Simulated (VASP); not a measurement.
OSZICAR of a VASP run on SnSe₂ (1T layered):

File OSZICAR:
```
       N       E                     dE             d eps       ncg     rms          rms(c)
DAV:   1     0.199086380698E+03    0.19909E+03   -0.12568E+04  5910   0.189E+03
DAV:   2     0.885711939503E+01   -0.19023E+03   -0.18652E+03  6518   0.418E+02
DAV:   3    -0.997283115937E+01   -0.18830E+02   -0.18208E+02  7203   0.117E+02
DAV:   4    -0.105231847234E+02   -0.55035E+00   -0.54871E+00  7306   0.203E+01
DAV:   5    -0.105342630992E+02   -0.11078E-01   -0.11075E-01  8486   0.295E+00    0.738E+00
DAV:   6    -0.103610562610E+02    0.17321E+00   -0.34363E-01  8828   0.709E+00    0.463E+00
DAV:   7    -0.103362557472E+02    0.24801E-01   -0.15565E-01  7662   0.307E+00    0.869E-01
DAV:   8    -0.103355313161E+02    0.72443E-03   -0.14104E-02  7174   0.138E+00    0.281E-01
DAV:   9    -0.103356205991E+02   -0.89283E-04   -0.15742E-03  6529   0.269E-01    0.721E-02
DAV:  10    -0.103356277075E+02   -0.71084E-05   -0.15517E-04  8037   0.109E-01    0.252E-02
DAV:  11    -0.103356430441E+02   -0.15337E-04   -0.26781E-05  6469   0.385E-02    0.118E-02
DAV:  12    -0.103356456082E+02   -0.25641E-05   -0.17890E-06  6230   0.127E-02    0.551E-03
DAV:  13    -0.103356453918E+02    0.21646E-06   -0.32947E-07  3684   0.622E-03
   1 F= 0.37265810E+00 E0= 0.37287402E+00  d E =0.372658E+00
       N       E                     dE             d eps       ncg     rms          rms(c)
DAV:   1    -0.103707642858E+02   -0.35119E-01   -0.19572E-01  7207   0.450E+00    0.313E-01
DAV:   2    -0.103698487642E+02    0.91552E-03   -0.13688E-02  7947   0.140E+00    0.154E-01
DAV:   3    -0.103693419156E+02    0.50685E-03   -0.87498E-04  7906   0.469E-01    0.595E-02
DAV:   4    -0.103692454940E+02    0.96422E-04   -0.13588E-04  9011   0.175E-01    0.149E-02
DAV:   5    -0.103692380877E+02    0.74063E-05   -0.16403E-05  8872   0.428E-02    0.533E-03
DAV:   6    -0.103692368724E+02    0.12153E-05   -0.15876E-06  3962   0.167E-02    0.151E-03
DAV:   7    -0.103692368514E+02    0.20971E-07   -0.24315E-07  3206   0.544E-03
   2 F= 0.37016546E+00 E0= 0.37055134E+00  d E =-.249263E-02
       N       E                     dE             d eps       ncg     rms          rms(c)
DAV:   1    -0.103764022050E+02   -0.71653E-02   -0.98987E-03  7181   0.100E+00    0.707E-02
DAV:   2    -0.103763563510E+02    0.45854E-04   -0.68676E-04  7947   0.317E-01    0.344E-02
DAV:   3    -0.103763293476E+02    0.27003E-04   -0.43806E-05  8064   0.107E-01    0.133E-02
DAV:   4    -0.103763231154E+02    0.62322E-05   -0.67217E-06  8693   0.398E-02    0.332E-03
DAV:   5    -0.103763222424E+02    0.87302E-06   -0.50898E-07  3261   0.962E-03
   3 F= 0.37006409E+00 E0= 0.37047769E+00  d E =-.259401E-02
       N       E                     dE             d eps       ncg     rms          rms(c)
DAV:   1    -0.103430511387E+02    0.33272E-01   -0.84498E-02  7414   0.389E+00    0.273E-01
DAV:   2    -0.103415247202E+02    0.15264E-02   -0.46191E-03  7775   0.961E-01    0.134E-01
DAV:   3    -0.103410386957E+02    0.48602E-03   -0.13886E-03  7644   0.622E-01    0.262E-02
DAV:   4    -0.103410368632E+02    0.18325E-05   -0.78322E-05  6507   0.839E-02    0.139E-02
DAV:   5    -0.103410357835E+02    0.10797E-05   -0.49243E-06  8846   0.342E-02    0.416E-03
DAV:   6    -0.103410360987E+02   -0.31520E-06   -0.60431E-07  3403   0.867E-03
   4 F= 0.36866140E+00 E0= 0.36910901E+00  d E =-.140269E-02
       N       E                     dE             d eps       ncg     rms          rms(c)
DAV:   1    -0.102717721032E+02    0.69264E-01   -0.40176E-01  7413   0.847E+00    0.595E-01
DAV:   2    -0.102645359397E+02    0.72362E-02   -0.22002E-02  7736   0.211E+00    0.292E-01
DAV:   3    -0.102622151679E+02    0.23208E-02   -0.66532E-03  7627   0.136E+00    0.567E-02
DAV:   4    -0.102621988305E+02    0.16337E-04   -0.37039E-04  6410   0.183E-01    0.301E-02
DAV:   5    -0.102621878991E+02    0.10931E-04   -0.23647E-05  9050   0.726E-02    0.938E-03
DAV:   6    -0.102621883009E+02   -0.40175E-06   -0.30407E-06  5231   0.189E-02
   5 F= 0.36791793E+00 E0= 0.36820220E+00  d E =-.214616E-02
       N       E                     dE             d eps       ncg     rms          rms(c)
DAV:   1    -0.102857488670E+02   -0.23561E-01   -0.32712E-02  7412   0.244E+00    0.169E-01
DAV:   2    -0.102851680549E+02    0.58081E-03   -0.17889E-03  7719   0.602E-01    0.837E-02
DAV:   3    -0.102849778333E+02    0.19022E-03   -0.53701E-04  7647   0.388E-01    0.162E-02
DAV:   4    -0.102849739071E+02    0.39261E-05   -0.30437E-05  6480   0.522E-02    0.853E-03
DAV:   5    -0.102849710661E+02    0.28411E-05   -0.13759E-06  4505   0.209E-02    0.252E-03
DAV:   6    -0.102849707186E+02    0.34748E-06   -0.69424E-07  3211   0.839E-03
   6 F= 0.36779839E+00 E0= 0.36816027E+00  d E =-.226570E-02
       N       E                     dE             d eps       ncg     rms          rms(c)
DAV:   1    -0.102831086218E+02    0.18624E-02   -0.22220E-04  7401   0.200E-01    0.141E-02
DAV:   2    -0.102831043820E+02    0.42398E-05   -0.12284E-05  7625   0.498E-02    0.701E-03
DAV:   3    -0.102831031880E+02    0.11940E-05   -0.33269E-06  4503   0.321E-02    0.118E-03
DAV:   4    -0.102831033734E+02   -0.18543E-06   -0.48740E-07  2975   0.613E-03
   7 F= 0.36779785E+00 E0= 0.36815417E+00  d E =-.226624E-02
       N       E                     dE             d eps       ncg     rms          rms(c)
DAV:   1    -0.102848589819E+02   -0.17558E-02   -0.25118E-03  5917   0.355E-01    0.242E-02
DAV:   2    -0.102848667550E+02   -0.77730E-05   -0.14835E-04  7481   0.101E-01    0.793E-03
DAV:   3    -0.102848647292E+02    0.20258E-05   -0.34987E-06  6170   0.223E-02    0.398E-03
DAV:   4    -0.102848638039E+02    0.92524E-06   -0.81466E-07  3305   0.127E-02
   8 F= 0.36774547E+00 E0= 0.36807960E+00  d E =-.523769E-04
```

Task: Which electronic solver shows in the log?

Result: It is blocked Davidson (ALGO = Normal, or the opening steps of other solvers). The INCAR had ALGO = Normal.

Task: Can the final energy be trusted as converged?

Result: The calculation finished and met its thresholds. It stopped with EDIFF = 1E-6, NELM = 100, NSW = 40 and EDIFFG = -0.02 after 8 ionic steps (PBE GGA, plane waves, VASP's PBE PAW potentials (set 64)). The relaxation had no dispersion term. That matters most for the spacing of the layers near zero pressure, and less here, where the external pressure pushes them together.

The compound is SnSe2 in the 1T layered structure. This run relaxes it under an external pressure of 30 GPa. Symmetry was kept, so distortions that lower it aren't found.
